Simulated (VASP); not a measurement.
Computed with TPSS meta-GGA, VASP's PBE PAW potentials (set 64) (plane waves; VASP).

VASP input:

POSCAR:
```
PtSe2
1
    1.8798382492    -3.2559756069     0.0000000000
    1.8798382492     3.2559756069     0.0000000000
    0.0000000000     0.0000000000     5.4054137076
Pt Se
1 2
Direct
  0.0000000000   0.0000000000   0.0000000000
  0.3333330000   0.6666670000   0.2409791877
  0.6666670000   0.3333330000   0.7590208123
```

### KPOINTS
```
Automatic mesh
0
Gamma
7 7 4
0 0 0
```

INCAR:
```
ALGO = Normal
EDIFF = 1E-7
EDIFFG = -0.01
ENCUT = 520
IBRION = 2
ISIF = 4
ISMEAR = 0
LASPH = .TRUE.
LCHARG = .FALSE.
LMAXMIX = 6
LMIXTAU = .TRUE.
LREAL = .FALSE.
LWAVE = .FALSE.
METAGGA = TPSS
NELM = 100
NSW = 30
PREC = Accurate
SIGMA = 0.05
SYSTEM = PtSe2
```

POTCAR, in this order: Pt Se (PBE.64 set). Program: vasp_std.

What VASP printed:

**OUTCAR**
```
 ion  position               nearest neighbor table
   1  0.000  0.000  0.000-   2 2.53   3 2.53   3 2.53   2 2.53   3 2.53   2 2.53
   2  0.333  0.667  0.241-   1 2.53   1 2.53   1 2.53
   3  0.667  0.333  0.759-   1 2.53   1 2.53   1 2.53
  LATTYP: Found a hexagonal cell.
 ALAT       =     3.7596767143
 C/A-ratio  =     1.4377336453
 Subroutine PRICEL returns:
 Original cell was already a primitive cell.
 Subroutine GETGRP returns: Found 12 space group operations
The static configuration has the point symmetry D_3d.
The dynamic configuration has the point symmetry D_3d.
 Subroutine INISYM returns: Found 12 space group operations
 Subroutine IBZKPT returns following result:
 Found     28 irreducible k-points:

 Following reciprocal coordinates:
            Coordinates               Weight
  0.000000  0.000000  0.000000      1.000000
  0.142857  0.000000  0.000000      6.000000
  0.285714  0.000000  0.000000      6.000000
  0.428571 -0.000000  0.000000      6.000000
  0.142857  0.142857  0.000000      6.000000
  0.285714  0.142857  0.000000     12.000000
  0.428571  0.142857  0.000000      6.000000
...
```

File OSZICAR:
```
       N       E                     dE             d eps       ncg     rms          rms(c)
DAV:   1     0.999432634178E+02    0.99943E+02   -0.10198E+04   840   0.131E+03
DAV:   2    -0.261994361538E+02   -0.12614E+03   -0.12274E+03  1036   0.245E+02
DAV:   3    -0.317591632875E+02   -0.55597E+01   -0.55245E+01  1099   0.563E+01
DAV:   4    -0.318071406612E+02   -0.47977E-01   -0.47965E-01   966   0.551E+00
DAV:   5    -0.318076610502E+02   -0.52039E-03   -0.52038E-03  1141   0.565E-01    0.132E+01
DAV:   6    -0.302612323454E+02    0.15464E+01   -0.14481E+01   917   0.424E+01    0.831E+00
DAV:   7    -0.309965438423E+02   -0.73531E+00   -0.24534E+00   910   0.168E+01    0.309E+00
DAV:   8    -0.309928335019E+02    0.37103E-02   -0.11437E-01   910   0.302E+00    0.125E+00
DAV:   9    -0.310101940041E+02   -0.17361E-01   -0.31534E-02   945   0.165E+00    0.207E-01
DAV:  10    -0.310139806457E+02   -0.37866E-02   -0.37396E-03   889   0.697E-01    0.100E-01
DAV:  11    -0.310130229027E+02    0.95774E-03   -0.16044E-03   882   0.494E-01    0.732E-02
DAV:  12    -0.310146745807E+02   -0.16517E-02   -0.94641E-04   903   0.374E-01    0.184E-02
DAV:  13    -0.310147520058E+02   -0.77425E-04   -0.96536E-05  1071   0.122E-01    0.152E-02
DAV:  14    -0.310147625566E+02   -0.10551E-04   -0.34828E-05   924   0.572E-02    0.429E-03
DAV:  15    -0.310147672527E+02   -0.46961E-05   -0.88098E-06  1001   0.362E-02    0.286E-03
DAV:  16    -0.310147683818E+02   -0.11291E-05   -0.48500E-06   938   0.281E-02    0.199E-03
DAV:  17    -0.310147706416E+02   -0.22598E-05   -0.20648E-06   931   0.164E-02    0.668E-04
DAV:  18    -0.310147710644E+02   -0.42279E-06   -0.15756E-07   854   0.400E-03    0.444E-04
DAV:  19    -0.310147710885E+02   -0.24074E-07   -0.67206E-08   630   0.350E-03
   1 F= -.31014771E+02 E0= -.31014500E+02  d E =-.310148E+02
       N       E                     dE             d eps       ncg     rms          rms(c)
DAV:   1    -0.310149228695E+02   -0.15181E-03   -0.53042E-03   882   0.527E-01    0.475E-02
DAV:   2    -0.310148363770E+02    0.86492E-04   -0.24037E-04   875   0.131E-01    0.259E-02
DAV:   3    -0.310148303235E+02    0.60535E-05   -0.47647E-05   959   0.654E-02    0.135E-02
DAV:   4    -0.310148268552E+02    0.34683E-05   -0.15208E-05   945   0.307E-02    0.557E-03
DAV:   5    -0.310148269598E+02   -0.10466E-06   -0.15206E-06   952   0.100E-02    0.220E-03
DAV:   6    -0.310148268420E+02    0.11778E-06   -0.33506E-07  1008   0.568E-03    0.946E-04
DAV:   7    -0.310148270744E+02   -0.23239E-06   -0.12221E-07   630   0.369E-03    0.338E-04
DAV:   8    -0.310148270636E+02    0.10842E-07   -0.26786E-08   581   0.165E-03
   2 F= -.31014827E+02 E0= -.31014556E+02  d E =-.559751E-04
       N       E                     dE             d eps       ncg     rms          rms(c)
DAV:   1    -0.310150398059E+02   -0.21273E-03   -0.10188E-02   882   0.730E-01    0.658E-02
DAV:   2    -0.310148733297E+02    0.16648E-03   -0.46195E-04   875   0.182E-01    0.360E-02
DAV:   3    -0.310148617226E+02    0.11607E-04   -0.91385E-05   966   0.906E-02    0.186E-02
DAV:   4    -0.310148550556E+02    0.66670E-05   -0.29241E-05   945   0.425E-02    0.773E-03
DAV:   5    -0.310148552639E+02   -0.20830E-06   -0.29313E-06   945   0.139E-02    0.304E-03
DAV:   6    -0.310148551373E+02    0.12657E-06   -0.64944E-07  1015   0.791E-03    0.131E-03
DAV:   7    -0.310148555289E+02   -0.39161E-06   -0.23747E-07   756   0.513E-03    0.471E-04
DAV:   8    -0.310148555429E+02   -0.13954E-07   -0.51698E-08   686   0.234E-03
   3 F= -.31014856E+02 E0= -.31014584E+02  d E =-.844544E-04
```

### OUTCAR
```
------------------------ aborting loop because EDIFF is reached ----------------------------------------
  FORCE on cell =-STRESS in cart. coord.  units (eV):
  Direction    XX          YY          ZZ          XY          YZ          ZX
  --------------------------------------------------------------------------------------
  Total       -0.0093633     -0.0093633     -0.0014945      0.0000000     -0.0000000      0.0000000
  in kB       -0.2267149     -0.2267149     -0.0361875      0.0000000     -0.0000000      0.0000000
  external PRESSURE =      -0.1632058 kB  Pullay stress =       0.0000000 kB
  volume of cell :       66.17
      direct lattice vectors                 reciprocal lattice vectors
     1.877972458 -3.252743960  0.000000000     0.266244586 -0.153716372  0.000000000
     1.877972458  3.252743960 -0.000000000     0.266244586  0.153716372 -0.000000000
     0.000000000  0.000000000  5.416159749     0.000000000  0.000000000  0.184632663
 POSITION                                       TOTAL-FORCE (eV/Angst)
 -----------------------------------------------------------------------------------
      0.00000      0.00000      5.41616         0.000000     -0.000000      0.000000
      1.87797      1.08425      1.30608        -0.000000     -0.000000     -0.008786
      1.87797     -1.08425      4.11008         0.000000      0.000000      0.008786
 -----------------------------------------------------------------------------------
    total drift:                                0.000000     -0.000000      0.000000
  FREE ENERGIE OF THE ION-ELECTRON SYSTEM (eV)
  ---------------------------------------------------
  free  energy   TOTEN  =       -31.0148555429 eV

  energy  without entropy=      -31.0143131593  energy(sigma->0) =      -31.01458435

 reached required accuracy - stopping structural energy minimisation
```
(Selected blocks of OUTCAR.)

### CONTCAR
```
PtSe2
   1.00000000000000
     1.8779724578798611   -3.2527439604676318    0.0000000000000000
     1.8779724578798611    3.2527439604676318   -0.0000000000000001
     0.0000000000000000    0.0000000000000000    5.4161597493739340
  Pt              Se
     1     2
Direct
     0.0000000000000000    0.0000000000000000    1.0000000000000000
     0.3333330000000032    0.6666669999999968    0.2411453715466487
     0.6666669999999968    0.3333330000000032    0.7588546284533513
```

### OUTCAR
```
 val. band max:        5.1452341768   @ k =   0.1429   0.0000   0.0000

 cond. band min:       5.4116017290   @ k =   0.0000   0.2857   0.2500


 Fermi energy:         5.3773540859

 k-point     1 :       0.0000    0.0000    0.0000
  band No.  band energies     occupation
      1      -9.9065      2.00000
      2      -7.6201      2.00000
      3      -1.3384      2.00000
      4      -0.6433      2.00000
      5      -0.6433      2.00000
      6       1.5574      2.00000
      7       1.5574      2.00000
      8       2.8662      2.00000
      9       4.4434      2.00000
     10       4.4434      2.00000
     11       5.4805      0.00353
     12       7.0337      0.00000
     13       7.0338      0.00000
     14       9.4189      0.00000
     15       9.4428      0.00000

 k-point     2 :       0.1429    0.0000    0.0000
  band No.  band energies     occupation
      1      -9.6945      2.00000
      2      -7.6745      2.00000
      3      -1.0868      2.00000
      4      -0.5565      2.00000
      5      -0.5090      2.00000
      6       1.2385      2.00000
      7       1.4205      2.00000
      8       2.4838      2.00000
      9       3.8706      2.00000
     10       4.2867      2.00000
     11       5.1452      2.00000
     12       6.5348      0.00000
     13       6.9952      0.00000
     14      10.5373      0.00000
     15      10.5387      0.00000

 k-point     3 :       0.2857    0.0000    0.0000
  band No.  band energies     occupation
      1      -9.1347      2.00000
      2      -7.8185      2.00000
      3      -0.6971      2.00000
      4      -0.2310      2.00000
      5      -0.1119      2.00000
      6       0.1937      2.00000
      7       1.3203      2.00000
      8       2.0406      2.00000
      9       3.2509      2.00000
     10       3.6203      2.00000
     11       3.9050      2.00000
     12       6.5147      0.00000
     13       7.1941      0.00000
     14      10.1286      0.00000
     15      11.8848      0.00000
...
```

Without a dispersion term in the relaxation, distances and binding between the weakly bound layers, chains or molecules are unreliable, and so is what depends on them. Unless said otherwise, spin-orbit coupling is left out, though it shifts the bands of the heavy elements here.

The compound is PtSe2 in the 1T layered structure. This run relaxes it at fixed volume. The result is metallic: band 11, the last that the 22 valence electrons would fill, is nearly empty at Γ, so the printed "val. band max" and "cond. band min" don't mark a gap. Symmetry was kept, so distortions that lower it aren't found.
